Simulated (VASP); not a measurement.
Output of a VASP run:

File OSZICAR:
```
       N       E                     dE             d eps       ncg     rms          rms(c)
DAV:   1     0.890076863797E+02    0.89008E+02   -0.73239E+03  1776   0.967E+02
DAV:   2    -0.161948300453E+01   -0.90627E+02   -0.87756E+02  2053   0.256E+02
DAV:   3    -0.497547893913E+01   -0.33560E+01   -0.33511E+01  2083   0.528E+01
DAV:   4    -0.500795181046E+01   -0.32473E-01   -0.32470E-01  2592   0.443E+00
DAV:   5    -0.500802756103E+01   -0.75751E-04   -0.75750E-04  2068   0.202E-01    0.571E+00
DAV:   6    -0.478917258789E+01    0.21885E+00   -0.46197E-01  2048   0.889E+00    0.461E+00
DAV:   7    -0.477313821492E+01    0.16034E-01   -0.12310E-01  2073   0.258E+00    0.176E+00
DAV:   8    -0.477385573134E+01   -0.71752E-03   -0.11040E-02  1858   0.145E+00    0.510E-01
DAV:   9    -0.477417658357E+01   -0.32085E-03   -0.99202E-04  2091   0.370E-01    0.119E-01
DAV:  10    -0.477424416787E+01   -0.67584E-04   -0.13143E-04  1878   0.118E-01    0.532E-02
DAV:  11    -0.477428646572E+01   -0.42298E-04   -0.83778E-05  1866   0.684E-02    0.350E-02
DAV:  12    -0.477428534049E+01    0.11252E-05   -0.33288E-06  2075   0.181E-02    0.208E-02
DAV:  13    -0.477428511393E+01    0.22656E-06   -0.62510E-07  1319   0.442E-03
   1 F= -.47742851E+01 E0= -.47742851E+01  d E =-.545744E-13
```

### OUTCAR
```
------------------------ aborting loop because EDIFF is reached ----------------------------------------
  FORCE on cell =-STRESS in cart. coord.  units (eV):
  Direction    XX          YY          ZZ          XY          YZ          ZX
  --------------------------------------------------------------------------------------
  Total        0.7742098      0.7081649      0.8841960      0.0000000     -0.3212091      0.0000000
  in kB       17.9883737     16.4538557     20.5438493      0.0000000     -7.4631315      0.0000000
  external PRESSURE =      18.3286929 kB  Pullay stress =       0.0000000 kB
  volume of cell :       68.96
      direct lattice vectors                 reciprocal lattice vectors
     0.000000000  3.298360000  3.207866000    -0.153439421  0.151590487  0.155866860
     3.258615000  0.000000000  3.207866000     0.153439421 -0.151590487  0.155866860
     3.258615000  3.298360000  0.000000000     0.153439421  0.151590487 -0.155866860
  FREE ENERGIE OF THE ION-ELECTRON SYSTEM (eV)
  ---------------------------------------------------
  free  energy   TOTEN  =        -4.7742851139 eV

  energy  without entropy=       -4.7742851139  energy(sigma->0) =       -4.77428511
```
(Selected blocks of OUTCAR.)

### POSCAR
```
CdTe
1
    0.0000000000     3.2983600000     3.2078660000
    3.2586150000     0.0000000000     3.2078660000
    3.2586150000     3.2983600000     0.0000000000
Cd Te
1 1
Direct
  0.0000000000   0.0000000000   0.0000000000
  0.2421110000   0.2578890000   0.2578890000
```

Task: Write an INCAR and KPOINTS that could have produced this output.

Result: This is not unique; one that fits is the input of the run itself, PBE GGA, plane waves, VASP's PBE PAW potentials (set 64).

**INCAR**
```
# general
SYSTEM  = CdTe
PREC    = Accurate
ENCUT   = 400
LREAL   = .False.
LASPH   = .True.

# electronic loop
EDIFF   = 1E-6
NELM    = 100
ALGO    = Normal
LMAXMIX = 4

# smearing
ISMEAR  = 0
SIGMA   = 0.05

# functional
GGA     = PE

# ions
ISIF    = 2

# output
LWAVE   = .False.
LCHARG  = .False.
```

File KPOINTS:
```
Automatic mesh
0
Gamma
6 6 6
0 0 0
```

POTCAR, in this order: Cd Te (PBE.64 set). Program: vasp_std.

The compound is CdTe in the zinc blende structure. The cell was not relaxed at this level, atoms are displaced from their ideal sites.
